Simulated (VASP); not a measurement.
# Sr2Zn2As3 (P1) in VASP: further runs

The runs below take Sr2Zn2As3 through single point, with PBE.

All numbers are computed with VASP 6.6.1; they aren't measurements. Logs are shortened: lines on timing, memory, paths and dates and some standing lists are left out, and cuts for length are marked.

## (1) The cell of the first run

The typed cell holds 14 atoms: a = 4.151 Å, b = 8.440 Å, c = 10.348 Å, α = 102.00°, β = 76.97°, γ = 104.03°.

## (2) Single point, PBE

INCAR

```
SYSTEM = Sr2Zn2As3
  PREC = Accurate
  ENCUT = 520
  EDIFF = 1E-6
  ISMEAR = -1
  SIGMA = 0.1
  LREAL = .False.
  LASPH = .True.
  NELM = 100
  ALGO = Normal
  ISIF = 2
  LWAVE = .False.
  LCHARG = .False.
  GGA = PE
  NBANDS = 72
```

KPOINTS

```
regular mesh
0
Gamma
  4 2 2
  0 0 0
```

POSCAR

```
Sr2Zn2As3
1.0
    0.0085260000      4.1508470000     -0.0563470000
    8.1803040000     -2.0592590000      0.2735730000
   -1.3309060000      2.2003920000    -10.0229450000
Sr Zn As
4 4 6
Direct
    0.2586156836      0.8396236247      0.3075149206
    0.8253826774      0.1222142280      0.6486887512
    0.3822487908      0.7279990729      0.9633526192
    0.6111756088      0.2937259181      0.0243662485
    0.1072668399      0.7625095642      0.6781993580
    0.9992460653      0.2578848660      0.3242168662
    0.4449949635      0.4821543020      0.6233128355
    0.6151654834      0.5317476351      0.3573514637
    0.1572919351      0.9960740348      0.8434122938
    0.9631619071      0.9814140301      0.1539207385
    0.1894513183      0.5218001689      0.2161334243
    0.7830205547      0.5097674136      0.7955989723
    0.4218200121      0.2677213111      0.4790865389
    0.6644272366      0.7640410725      0.5670574394
```

Potentials or basis: VASP PAW PBE potentials, release 64 (Sr_sv, Zn, As).

Started as:

```sh
cat potpaw_PBE.64/Sr_sv/POTCAR potpaw_PBE.64/Zn/POTCAR potpaw_PBE.64/As/POTCAR > POTCAR
mpirun -np 1 vasp_std > vasp.out
```

OUTCAR:

```text
SYSTEM = Sr2Zn2As3
   PREC = Accurate
   ENCUT = 520
   EDIFF = 1E-6
   ISMEAR = -1
   LREAL = .False.
   LASPH = .True.
   NELM = 100
   ISIF = 2
   GGA = PE

 ion  position               nearest neighbor table
   1  0.259  0.840  0.308-  11 2.62  10 2.80  10 3.08  14 3.27   8 3.27   3 3.44   8 3.46  13 3.65
                            14 3.71   6 3.89   5 3.91   6 4.08   2 4.14   2 4.61   4 5.04
   2  0.825  0.122  0.649-  13 2.86  14 2.92   9 3.13   9 3.15  13 3.26  12 3.34   7 3.49   5 3.60
                             6 3.63   5 3.71   7 3.83   4 3.84   1 4.14   1 4.61   3 4.89
   3  0.382  0.728  0.963-  12 2.83  10 3.16   9 3.20  11 3.28  12 3.32   1 3.44   5 3.48  10 3.49
                             9 3.58   7 3.68   5 3.71   4 4.20   4 4.29   4 4.57   2 4.89
   4  0.611  0.294  0.024-  11 3.03  12 3.14   9 3.27  11 3.42  10 3.52   6 3.55   8 3.61   9 3.72
                             2 3.84  10 3.89   6 3.90   3 4.20   3 4.29   3 4.57   1 5.04
   5  0.107  0.763  0.678-   9 2.33  14 2.34  14 2.38  12 2.60   7 2.93   3 3.48   2 3.60   3 3.71
                             2 3.71   1 3.91
   6  0.999  0.258  0.324-  11 2.57  13 2.57  13 2.61  10 2.61   8 3.03   8 3.04   4 3.55   2 3.63
                             1 3.89   4 3.90   1 4.08
   7  0.445  0.482  0.623-  13 2.09  12 2.45  14 2.47   8 2.78   5 2.93  12 2.95   2 3.49   3 3.68
                             2 3.83
   8  0.615  0.532  0.357-  11 2.51  11 2.51  14 2.61  13 2.65   7 2.78   6 3.03   6 3.04   1 3.27
                             1 3.46   4 3.61
   9  0.157  0.996  0.843-   5 2.33   2 3.13   2 3.15   3 3.20   4 3.27   3 3.58   4 3.72
  10  0.963  0.981  0.154-   6 2.61   1 2.80   1 3.08   3 3.16   3 3.49   4 3.52   4 3.89
  11  0.189  0.522  0.216-   8 2.51   8 2.51   6 2.57   1 2.62   4 3.03   3 3.28   4 3.42
  12  0.783  0.510  0.796-   7 2.45   5 2.60   3 2.83   7 2.95   4 3.14   3 3.32   2 3.34
  13  0.422  0.268  0.479-   7 2.09   6 2.57   6 2.61   8 2.65   2 2.86   2 3.26   1 3.65
  14  0.664  0.764  0.567-   5 2.34   5 2.38   7 2.47   8 2.61   2 2.92   1 3.27   1 3.71

  LATTYP: Found a triclinic cell.
 ALAT       =     4.1512381881
 B/A-ratio  =     2.8874806027
 C/A-ratio  =     2.0366254609
 COS(alpha) =     0.0026242661
 COS(beta)  =     0.2490101879
 COS(gamma) =     0.5409979085

  Lattice vectors:

 A1 = (  -0.0085260000,  -4.1508470000,   0.0563470000)
 A2 = (   1.3223800000,  -6.3512390000,  10.0792920000)
 A3 = (  -8.1888300000,  -2.0915880000,  -0.2172260000)

Analysis of symmetry for initial positions (statically):
=====================================================================
 Subroutine PRICEL returns:
 Original cell was already a primitive cell.

 Routine SETGRP: Setting up the symmetry group for a
 triclinic supercell.

 Subroutine GETGRP returns: Found  1 space group operations
 (whereof  1 operations were pure point group operations)
 out of a pool of  2 trial point group operations.

The static configuration has the point symmetry C_1 .

Analysis of symmetry for dynamics (positions and initial velocities):
=====================================================================
 Subroutine PRICEL returns:
 Original cell was already a primitive cell.

 Routine SETGRP: Setting up the symmetry group for a
 triclinic supercell.

 Subroutine GETGRP returns: Found  1 space group operations
 (whereof  1 operations were pure point group operations)
 out of a pool of  2 trial point group operations.

The dynamic configuration has the point symmetry C_1 .

 Subroutine INISYM returns: Found  1 space group operations
 (whereof  1 operations are pure point group operations),
 and found     1 'primitive' translations

----------------------------------------------------------------------------------------

                                     Primitive cell

  volume of cell :     338.1307

  direct lattice vectors                    reciprocal lattice vectors
     0.008526000  4.150847000 -0.056347000     0.059260727  0.241405568  0.045128096
     8.180304000 -2.059259000  0.273573000     0.122673640 -0.000474515 -0.016393505
    -1.330906000  2.200392000-10.022945000     0.003015185 -0.001370086 -0.100472232

  length of vectors
     4.151238188  8.439950435 10.347582433     0.252636155  0.123765077  0.100526802

  position of ions in fractional coordinates (direct lattice)
     0.258615684  0.839623625  0.307514921
     0.825382677  0.122214228  0.648688751
     0.382248791  0.727999073  0.963352619
     0.611175609  0.293725918  0.024366249
     0.107266840  0.762509564  0.678199358
     0.999246065  0.257884866  0.324216866
     0.444994964  0.482154302  0.623312836
     0.615165483  0.531747635  0.357351464
     0.157291935  0.996074035  0.843412294
     0.963161907  0.981414030  0.153920738
     0.189451318  0.521800169  0.216133424
     0.783020555  0.509767414  0.795598972
     0.421820012  0.267721311  0.479086539
     0.664427237  0.764041072  0.567057439

  ion indices of the primitive-cell ions
   primitive index   ion index
                 1           1
                 2           2
                 3           3
                 4           4
                 5           5
                 6           6
                 7           7
                 8           8
                 9           9
                10          10
                11          11
                12          12
                13          13
                14          14

----------------------------------------------------------------------------------------

 KPOINTS: regular mesh

Automatic generation of k-mesh.
 Grid dimensions read from file:
 generate k-points for:    4    2    2

 Generating k-lattice:

  Cartesian coordinates                     Fractional coordinates (reciprocal lattice)
     0.014815182  0.060351392  0.011282024     0.250000000  0.000000000  0.000000000
     0.061336820 -0.000237258 -0.008196753     0.000000000  0.500000000  0.000000000
     0.001507592 -0.000685043 -0.050236116    -0.000000000 -0.000000000  0.500000000

  Length of vectors
     0.063159039  0.061882538  0.050263401

  Shift w.r.t. Gamma in fractional coordinates (k-lattice)
     0.000000000  0.000000000  0.000000000

 Subroutine IBZKPT returns following result:
 ===========================================

 Found     12 irreducible k-points:

 Following reciprocal coordinates:
            Coordinates               Weight
  0.000000  0.000000  0.000000      1.000000
  0.250000 -0.000000  0.000000      2.000000
  0.500000 -0.000000  0.000000      1.000000
  0.000000  0.500000  0.000000      1.000000
  0.250000  0.500000 -0.000000      2.000000
  0.500000  0.500000  0.000000      1.000000
 -0.000000 -0.000000  0.500000      1.000000
  0.250000 -0.000000  0.500000      2.000000
  0.500000 -0.000000  0.500000      1.000000
 -0.000000  0.500000  0.500000      1.000000
  0.250000  0.500000  0.500000      2.000000
  0.500000  0.500000  0.500000      1.000000
   k-points           NKPTS =     12   k-points in BZ     NKDIM =     12   number of bands    NBANDS=     72
   number of dos      NEDOS =    301   number of ions     NIONS =     14
   total plane-waves  NPLWV = 163840
   dimension x,y,z NGX =    32 NGY =   64 NGZ =   80
   dimension x,y,z NGXF=    64 NGYF=  128 NGZF=  160
   ions per type =               4   4   6
   NGX,Y,Z   is equivalent  to a cutoff of  12.82, 12.61, 12.85 a.u.
   NGXF,Y,Z  is equivalent  to a cutoff of  25.63, 25.21, 25.71 a.u.
 SYSTEM =  Sr2Zn2As3
   PREC   = accura    normal or accurate (medium, high low for compatibility)
   ISTART =      0    job   : 0-new  1-cont  2-samecut
   ICHARG =      2    charge: 1-file 2-atom 10-const
   ISPIN  =      1    spin polarized calculation?
   LNONCOLLINEAR =      F non collinear calculations
   LSORBIT =      F    spin-orbit coupling
   LASPH  =      T    aspherical Exc in radial PAW
   ENCUT  =  520.0 eV  38.22 Ry    6.18 a.u.   7.72 15.69 19.24*2*pi/ulx,y,z
   NELM   =    100;   NELMIN=  2; NELMDL= -5     # of ELM steps
   EDIFF  = 0.1E-05   stopping-criterion for ELM
   LREAL  =      F    real-space projection
   EDIFFG = 0.1E-04   stopping-criterion for IOM
   NSW    =      0    number of steps for IOM
   IBRION =     -1    ionic relax: 0-MD 1-quasi-New 2-CG
   NFREE  =      0    steps in history (QN), initial steepest desc. (CG)
   ISIF   =      2    stress and relaxation
   ISYM   =      2    0-nonsym 1-usesym 2-fastsym
   POTIM  = 0.5000    time-step for ionic-motion
   TEBEG  =    0.0;   TEEND  =   0.0 temperature during run
   PSTRESS=    0.0 pullay stress
   NELECT =     118.0000    total number of electrons
   NUPDOWN=      -1.0000    fix difference up-down
   EMIN   =  10.00;   EMAX   =-10.00  energy-range for DOS
   EFERMI =   0.00;   METHOD = LEGACY
   ISMEAR =    -1;   SIGMA  =   0.10  broadening in eV -4-tet -1-fermi 0-gaus
   EFERMI_NEDOS =   21; number of points for ismear=-14 and -15
   IALGO  =     38    algorithm
   IMIX   =      4    mixing-type and parameters
     AMIX     =   0.40;   BMIX     =  1.00
     AMIX_MAG =   1.60;   BMIX_MAG =  1.00
  volume/ion in A,a.u.               =      24.15       162.99
  Fermi-wavevector in a.u.,A,eV,Ry     =   1.152588  2.178075 18.074772  1.328458
  Thomas-Fermi vector in A             =   2.289238
   LORBIT       =      0    0 simple, 1 ext, 2 COOP (PROOUT), +10 PAW based schemes
   GGA     = PE    functional components
   LHFCALC =     F    Hartree Fock is set to
   AEXX    =    0.0000 exact exchange contribution
   IVDW    =     0    specifies the selected vdW correction
   LEPSILON=     F    determine dielectric tensor
   LRPA    =     F    only Hartree local field effects (RPA)
 non-spin polarized calculation
  energy-cutoff  :      520.00
  volume of cell :      338.13
 maximum number of plane-waves:      9128
 NGX is ok and might be reduce to    32
   NGX = 15   NGY = 31   NGZ = 39

 number of electron     118.0000000 magnetization

 Free energy of the ion-electron system (eV)
  ---------------------------------------------------
  ext. energy  EPLUGINS =         0.00000000
  ---------------------------------------------------
  free energy    TOTEN  =       -46.13812446 eV

  energy without entropy =      -46.00136752  energy(sigma->0) =      -46.06974599

 E-fermi :   3.2819     XC(G=0):  -9.5175

 val. band max:        3.2443094472   @ k =   0.0000   0.0000   0.0000
 cond. band min:       3.3300348018   @ k =   0.0000   0.0000   0.0000
 fundamental gap:      0.0857253546
 Fermi energy:         3.2819309821

 k-point     1 :       0.0000    0.0000    0.0000
  band No.  band energies     occupation
      1     -32.3838      2.00000
      2     -31.8797      2.00000
      3     -31.8030      2.00000
      4     -31.7075      2.00000
      5     -14.4620      2.00000
      6     -14.4002      2.00000
[... 63 lines left out ...]
     70       6.4318      0.00000
     71       6.7172      0.00000

 k-point     2 :       0.2500   -0.0000    0.0000
  band No.  band energies     occupation
      1     -32.3802      2.00000
      2     -31.8757      2.00000
      3     -31.7988      2.00000
      4     -31.7033      2.00000
      5     -14.4577      2.00000
      6     -14.4390      2.00000
[... 732 lines left out ...]
 k-point    12 :       0.5000    0.5000    0.5000
  band No.  band energies     occupation
      1     -32.3765      2.00000
      2     -31.8717      2.00000
      3     -31.7946      2.00000
      4     -31.6990      2.00000
      5     -14.5306      2.00000
      6     -14.4284      2.00000
[... 63 lines left out ...]
     70       6.7591      0.00000
     71       7.2011      0.00000
 [bands above 71 left out]

------------------------ aborting loop because EDIFF is reached ----------------------------------------

  FORCE on cell =-STRESS in cart. coord.  units (eV):
  Direction    XX          YY          ZZ          XY          YZ          ZX
  --------------------------------------------------------------------------------------
  -------------------------------------------------------------------------------------
  Total       16.9305619     10.4645379     10.9483687     -1.9154029      1.9276664     -7.9466551
  in kB       80.2227104     49.5845086     51.8770621     -9.0758249      9.1339334    -37.6539313
  external PRESSURE =      60.5614270 kB  Pullay stress =       0.0000000 kB

 VOLUME and BASIS-vectors are now :
 -----------------------------------------------------------------------------
  energy-cutoff  :      520.00
  volume of cell :      338.13
      direct lattice vectors                 reciprocal lattice vectors
     0.008526000  4.150847000 -0.056347000     0.059260727  0.241405568  0.045128096
     8.180304000 -2.059259000  0.273573000     0.122673640 -0.000474515 -0.016393505
    -1.330906000  2.200392000-10.022945000     0.003015185 -0.001370086 -0.100472232

 POSITION                                       TOTAL-FORCE (eV/Angst)
 -----------------------------------------------------------------------------------
      6.46131      0.02112     -2.86708         2.421287      0.688980     -2.362415
      0.14344      4.60174     -6.51485         0.563863     -0.679594     -0.627905
      4.67638      2.20727     -9.47801         0.849598     -0.425081      0.342218
      2.37555      1.98565     -0.19830        -0.875072      0.402609     -0.139006
      5.33586      0.36735     -6.59500        -0.928472     -0.364581     -0.517002
      1.68659      4.33007     -3.23536        -0.462028     -0.033353      0.091832
      3.11839      2.22576     -6.14060         2.600638     -0.468668     -3.258383
      3.87950      2.24476     -3.47091         0.012835      0.057383     -0.247771
      7.02703      0.45756     -8.18984         1.312252     -0.098778     -1.813593
      7.83162      2.31564     -1.32852         0.955869     -0.779420      1.263179
      3.98245      0.18744     -2.03422        -2.304660     -0.157493      1.044642
      3.11786      3.95108     -7.87891        -1.030307      1.530925      0.164542
      1.55602      2.25378     -4.75238        -3.229089      0.427436      3.781117
      5.50105      2.43233     -5.51200         0.113287     -0.100368      2.278544
 -----------------------------------------------------------------------------------
    total drift:                                0.000172      0.000426      0.000042

  FREE ENERGIE OF THE ION-ELECTRON SYSTEM (eV)
  ---------------------------------------------------
  free  energy   TOTEN  =       -46.1381244610 eV

  energy  without entropy=      -46.0013675204  energy(sigma->0) =      -46.06974599
```

Run time: 3.5 min. Hardware: 1 thread of Intel Xeon 6975P-C (Granite Rapids), shared host; peak memory 0.55 GiB.

Results:

```yaml
Free_energy: -46.1381 eV
Pressure: 6.1 GPa
Largest_force: 4.991 eV/Å
Band_gap_on_the_k_mesh: 0.03 eV (least direct gap 0.20 eV)
```

Forces in eV/Å, atoms in the order of the input:
```
Sr   2.421  0.689 -2.362
Sr   0.564 -0.680 -0.628
Sr   0.850 -0.425  0.342
Sr  -0.875  0.403 -0.139
Zn  -0.928 -0.365 -0.517
Zn  -0.462 -0.033  0.092
Zn   2.601 -0.469 -3.258
Zn   0.013  0.057 -0.248
As   1.312 -0.099 -1.814
As   0.956 -0.779  1.263
As  -2.305 -0.157  1.045
As  -1.030  1.531  0.165
As  -3.229  0.427  3.781
As   0.113 -0.100  2.279
```

Levels at points of the mesh, in eV from the valence-band top:
| k point | band 56 | band 57 | band 58 | band 59 | band 60 | band 61 | band 62 | band 63 |
| --- | --- | --- | --- | --- | --- | --- | --- | --- |
| (0.00, 0.00, 0.00) | -0.75 | -0.24 | -0.09 | 0.00 | 0.21 | 1.00 | 1.15 | 1.56 |
| (0.50, 0.00, 0.00) | -1.64 | -1.19 | -1.15 | -0.75 | 0.18 | 1.38 | 1.54 | 1.94 |
| (0.00, 0.50, 0.00) | -0.58 | -0.45 | -0.31 | -0.16 | 0.03 | 1.18 | 1.67 | 1.92 |
| (0.50, 0.50, 0.00) | -1.60 | -1.54 | -1.25 | -0.75 | 0.21 | 1.33 | 1.49 | 1.92 |
| (0.00, 0.00, 0.50) | -0.70 | -0.36 | -0.35 | -0.22 | 0.21 | 1.22 | 1.38 | 1.75 |
| (0.50, 0.00, 0.50) | -1.54 | -1.30 | -1.27 | -0.95 | 0.11 | 1.25 | 1.73 | 1.92 |
| (0.00, 0.50, 0.50) | -0.80 | -0.59 | -0.31 | -0.09 | 0.30 | 0.79 | 1.24 | 1.80 |
| (0.50, 0.50, 0.50) | -1.49 | -1.40 | -1.10 | -0.64 | 0.15 | 1.22 | 1.56 | 1.81 |

Caveat: the cell stands under pressure; the smearing spreads over this small gap; forces of over 1 eV/Å act on the atoms, so gaps and moduli don't describe the material at rest. A k mesh can miss the band edges.

(Continued in part 2 of 2.)

The gap in the log of VASP goes by the Fermi energy; the results here count the filled bands.